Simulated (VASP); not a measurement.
All values below come from HSE06 screened hybrid, VASP's PBE PAW potentials (set 64) (plane waves; VASP 6.6.1).

A VASP calculation is set up with these files.

**INCAR**
```
SYSTEM = Al35CN36
PREC = Normal; ENCUT = 400; LREAL = Auto
LASPH = .TRUE.; ISYM = 0; NELECT = 290.0
EDIFF = 1E-5; NELM = 50; NELMIN = 4
ALGO = Normal
ISMEAR = 0; SIGMA = 0.05
GGA = PE; LHFCALC = .TRUE.; AEXX = 0.25
HFSCREEN = 0.2; PRECFOCK = Fast
ISIF = 0
LWAVE = .FALSE.; LCHARG = .FALSE.
```

File POSCAR:
```
Al35CN36
1
    4.6932676572    -8.1289780179     0.0000000000
    4.6932676572     8.1289780179     0.0000000000
    0.0000000000     0.0000000000    10.0192026156
Al N C
35 36 1
Direct
  0.2227122012   0.1118346132   0.2486798304
  0.1136751739   0.2235377237   0.9950809905
  0.2259520488   0.1139888861   0.7477694304
  0.1043297248   0.2183074782   0.4957122078
  0.2116423300   0.4372291327   0.2486102277
  0.1130324464   0.5571209904   0.9952628735
  0.2288803891   0.4491634408   0.7381480555
  0.1041979618   0.5506225054   0.4963886000
  0.2217675930   0.7752656049   0.2497930660
  0.1142618766   0.8909751632   0.0003384154
  0.2256811503   0.7805645380   0.7499808980
  0.1133720633   0.8898779538   0.4983698168
  0.5558841155   0.1099687771   0.2527031201
  0.4468165807   0.2255660132   0.9995776928
  0.5588788224   0.1154118786   0.7502288124
  0.4462114373   0.2268244252   0.4986419067
  0.5544208995   0.4442520541   0.2564217480
  0.4451858743   0.5562302640   0.0013623954
  0.5618796669   0.4506795767   0.7447124856
  0.5494774567   0.7648873599   0.2590091173
  0.4473523961   0.8899695659   0.0037319228
  0.5652767014   0.7875897519   0.7526133591
  0.4423650952   0.8828565404   0.5044730322
  0.8889288889   0.1105417695   0.2525902864
  0.7798117830   0.2239048202   0.0004222736
  0.8937607923   0.1160241416   0.7492125493
  0.7777191663   0.2215951838   0.4974525312
  0.8897427968   0.4443426296   0.2512324235
  0.7787964546   0.5570323981   0.9994402754
  0.8921504518   0.4469911258   0.7479018726
  0.7755283354   0.5564120075   0.5002759929
  0.8891574667   0.7765726719   0.2504025773
  0.7789613353   0.8900466587   0.0034838701
  0.8941366107   0.7815640766   0.7521287434
  0.7755615638   0.8817286059   0.5053966590
  0.2226235510   0.1117536934   0.4401882584
  0.1081737514   0.2154607468   0.1834177526
  0.2254411502   0.1125078681   0.9386442594
  0.1152597160   0.2249946181   0.6887166466
  0.1581558120   0.4116330459   0.4215721090
  0.1095305532   0.5574478085   0.1835342269
  0.2271712395   0.4475050671   0.9328633182
  0.1147267421   0.5591331473   0.6897012314
  0.2225518859   0.7759793224   0.4413851272
  0.1125711456   0.8888496168   0.1913778565
  0.2263532109   0.7810113726   0.9408475614
  0.1152099132   0.8916363324   0.6904965679
  0.5526920771   0.1045649490   0.4433931113
  0.4456209380   0.2220112793   0.1912723660
  0.5572602344   0.1125521348   0.9426601405
  0.4481698605   0.2269237394   0.6911948543
  0.5608009633   0.4451442671   0.4438346046
  0.4384496894   0.5490971007   0.1917132516
  0.5565666173   0.4478100078   0.9371575297
  0.4608015703   0.5729854820   0.6755672691
  0.5442798320   0.7495609677   0.4630358393
  0.4466576373   0.8853162548   0.1970690288
  0.5575035828   0.7790219602   0.9427684454
  0.4483158597   0.8924433485   0.6944440403
  0.8754931380   0.0966313882   0.4422964908
  0.7777757374   0.2215341848   0.1916112527
  0.8898761203   0.1120690244   0.9404742061
  0.7807138790   0.2248048816   0.6904020342
  0.8800954062   0.4444324860   0.4414978158
  0.7767336177   0.5551459982   0.1897220398
  0.8896431241   0.4454557724   0.9388869713
  0.7836420056   0.5610828848   0.6923436757
  0.8908385630   0.7783230307   0.4418477674
  0.7726214453   0.8841925723   0.1958375925
  0.8917927173   0.7806558164   0.9431692502
  0.7851273397   0.8936517476   0.6949876304
  0.4502437229   0.5780777554   0.5244578173
```

KPOINTS:
```
Automatic mesh
0
Gamma
1 1 1
0 0 0
```

POTCAR, in this order: Al N C (PBE.64 set). Program: vasp_gam. Read from the step before: WAVECAR.

The resulting files:

### OSZICAR
```
       N       E                     dE             d eps       ncg     rms          rms(c)
DAV:   1    -0.614771389005E+03   -0.61477E+03   -0.18039E+01   442   0.863E+00    0.495E+01
DAV:   2    -0.614896125049E+03   -0.12474E+00   -0.38255E-01   440   0.148E+00    0.337E+01
DAV:   3    -0.614873996949E+03    0.22128E-01   -0.23287E-02   416   0.413E-01    0.208E+01
DAV:   4    -0.614865519549E+03    0.84774E-02   -0.63922E-03   416   0.190E-01    0.123E+01
DAV:   5    -0.614862653483E+03    0.28661E-02   -0.18262E-03   416   0.956E-02    0.722E+00
DAV:   6    -0.614861772580E+03    0.88090E-03   -0.60561E-04   408   0.532E-02    0.419E+00
DAV:   7    -0.614861478181E+03    0.29440E-03   -0.13231E-04   402   0.316E-02    0.242E+00
DAV:   8    -0.614861384989E+03    0.93192E-04   -0.61733E-05   416   0.222E-02    0.138E+00
DAV:   9    -0.614861357724E+03    0.27265E-04   -0.17100E-05   272   0.134E-02    0.803E-01
DAV:  10    -0.614861350855E+03    0.68696E-05   -0.95678E-06   218   0.953E-03
   1 F= -.61486135E+03 E0= -.61486135E+03  d E =-.893296E-11
```

File OUTCAR:
```
------------------------ aborting loop because EDIFF is reached ----------------------------------------
  volume of cell :      764.49
      direct lattice vectors                 reciprocal lattice vectors
     4.693267657 -8.128978018  0.000000000     0.106535582 -0.061508347  0.000000000
     4.693267657  8.128978018  0.000000000     0.106535582  0.061508347  0.000000000
     0.000000000  0.000000000 10.019202616     0.000000000  0.000000000  0.099808342
  FREE ENERGIE OF THE ION-ELECTRON SYSTEM (eV)
  ---------------------------------------------------
  free  energy   TOTEN  =      -614.8613508546 eV

  energy  without entropy=     -614.8613508546  energy(sigma->0) =     -614.86135085

  exchange ACFDT corr.  =         0.00000000  see jH, gK, PRB 81, 115126
```
(Selected blocks of OUTCAR.)

File OUTCAR:
```
 val. band max:        8.1891730108   @ k =   0.0000   0.0000   0.0000

 cond. band min:      10.3716292451   @ k =   0.0000   0.0000   0.0000


 Fermi energy:         8.4230168465

 k-point     1 :       0.0000    0.0000    0.0000
  band No.  band energies     occupation
      1     -12.3632      2.00000
      2     -11.4808      2.00000
      3     -10.7587      2.00000
      4     -10.6500      2.00000
      5     -10.4259      2.00000
      6     -10.4034      2.00000
      7     -10.3886      2.00000
      8     -10.3425      2.00000
      9     -10.2710      2.00000
     10     -10.0875      2.00000
     11      -9.9869      2.00000
     12      -9.7524      2.00000
     13      -9.7303      2.00000
     14      -9.7274      2.00000
     15      -9.7117      2.00000
     16      -9.6885      2.00000
     17      -9.6498      2.00000
     18      -9.6301      2.00000
     19      -9.6020      2.00000
     20      -9.5054      2.00000
     21      -9.4598      2.00000
     22      -9.4013      2.00000
     23      -9.2716      2.00000
     24      -9.1538      2.00000
     25      -9.1455      2.00000
     26      -9.1199      2.00000
     27      -9.0998      2.00000
     28      -8.9637      2.00000
     29      -8.9465      2.00000
     30      -8.9044      2.00000
     31      -8.8882      2.00000
     32      -8.8686      2.00000
     33      -8.8392      2.00000
     34      -8.7984      2.00000
     35      -8.3337      2.00000
     36      -7.6717      2.00000
     37      -3.3642      2.00000
     38      -1.4162      2.00000
     39      -0.7124      2.00000
     40      -0.5147      2.00000
     41      -0.4445      2.00000
     42      -0.3174      2.00000
     43      -0.3050      2.00000
     44      -0.2804      2.00000
     45      -0.2711      2.00000
     46      -0.2435      2.00000
     47      -0.2340      2.00000
     48      -0.2146      2.00000
     49      -0.1954      2.00000
     50      -0.1902      2.00000
     51      -0.1647      2.00000
...
```

This is a single-point run: the atoms were held fixed and not relaxed with HSE06.  The cell is charged, with a uniform compensating background. The supercell is sampled at Γ alone, which is coarse: total energies, pressure and levels can be off, energies of defects by several tenths of an eV.

The cell is a supercell with a defect, built from AlN (wurtzite): C_Al, charge -1. The cell's shape comes from a PBE relaxation. The run is not spin-polarised, so no state with unpaired spins was tried.
